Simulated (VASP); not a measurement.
These are LDA (Ceperley-Alder, Perdew-Zunger), VASP's LDA PAW potentials (set 64) (plane waves; VASP) settings.

A VASP calculation is set up with these files.

**POSCAR**
```
CdI2 monolayer
19.1308990
  0.2171476835   0.0000000000   0.0000000000
 -0.1085738418   0.1880554246   0.0000000000
  0.0000000000   0.0000000000   0.9999999833
I Cd
2 1
Cartesian
  0.1085739503   0.0626850788   0.4109536664
 -0.0000001086   0.1253703457   0.5890463169
 -0.1085738418   0.1880554246   0.4999999916
```

### INCAR
```
SYSTEM = CdI2 monolayer
PREC = Normal; ENCUT = 400; LREAL = .FALSE.
LASPH = .TRUE.
EDIFF = 1E-6; NELM = 100; NELMIN = 4
ALGO = Normal; LMAXMIX = 4
ISMEAR = 0; SIGMA = 0.05
LWAVE = .FALSE.; LCHARG = .FALSE.; LORBIT = 11
LVHAR = .TRUE.
```

File KPOINTS:
```
Automatic mesh
0
G
12 12 1
0 0 0
```

POTCAR, in this order: I Cd (LDA.64 set). Program: vasp_std. Read from the step before: WAVECAR.

**Question.** What will the output report for the number of irreducible k-points (NKPTS), largest plane-wave count, number of space-group operations, FFT grid (NGX, NGY, NGZ)?

**Answer.** 
```json
{
 "number of irreducible k-points (NKPTS)": "19",
 "largest_plane_wave_count": "5214",
 "number_of_space_group_operations": "12",
 "FFT grid (NGX, NGY, NGZ)": "20 × 20 × 96"
}
```

The cell is a sheet with vacuum, built from CdI2 (1T layered).
